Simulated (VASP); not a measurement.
```yaml
crystal:
  lattice:
    - [2.01963, -3.49810, 0.00000]
    - [2.01963, 3.49810, 0.00000]
    - [0.00000, 0.00000, 5.08015]
  atoms:
    - { symbol: Te, position: [0.33333, 0.66667, 0.26332] }
    - { symbol: Te, position: [0.66667, 0.33333, 0.73668] }
    - { symbol: Pt, position: [0.00000, 0.00000, 0.00000] }
```

All values below come from MS2 meta-GGA, VASP's PBE PAW potentials (set 64) (plane waves; VASP). Settings: 520 eV cut-off, 10×10×7 Γ-centred mesh, tetrahedra with Blöchl corrections, potentials Te Pt.

Give the energies of bands 3 to 14 at the high-symmetry points, in eV from the Fermi level.

| band | Γ | M | K | A | L | H |
|---|---|---|---|---|---|---|
| 3 | -7.05 | -6.92 | -7.04 | -5.85 | -7.53 | -6.43 |
| 4 | -5.96 | -5.23 | -5.74 | -5.85 | -6.16 | -6.43 |
| 5 | -5.96 | -5.04 | -5.74 | -4.66 | -5.59 | -6.13 |
| 6 | -4.01 | -3.96 | -4.56 | -4.05 | -4.60 | -4.47 |
| 7 | -4.01 | -3.75 | -4.56 | -4.05 | -3.74 | -4.14 |
| 8 | -2.87 | -3.73 | -3.92 | -2.37 | -3.66 | -4.14 |
| 9 | -0.59 | -3.67 | -2.03 | -1.41 | -3.43 | -3.74 |
| 10 | -0.59 | -3.46 | -2.01 | -1.40 | -2.52 | -2.94 |
| 11 | 0.80 | -3.01 | -2.01 | -1.40 | -0.79 | -2.94 |
| 12 | 0.80 | 0.03 | -0.21 | 2.25 | 0.23 | 2.67 |
| 13 | 1.59 | 2.69 | -0.21 | 2.25 | 1.33 | 2.67 |
| 14 | 2.32 | 3.75 | 2.51 | 4.02 | 4.26 | 5.85 |

It has no gap at this level: it comes out as a metal or semimetal.

The compound is PtTe2 in the 1T layered structure. It was relaxed first.
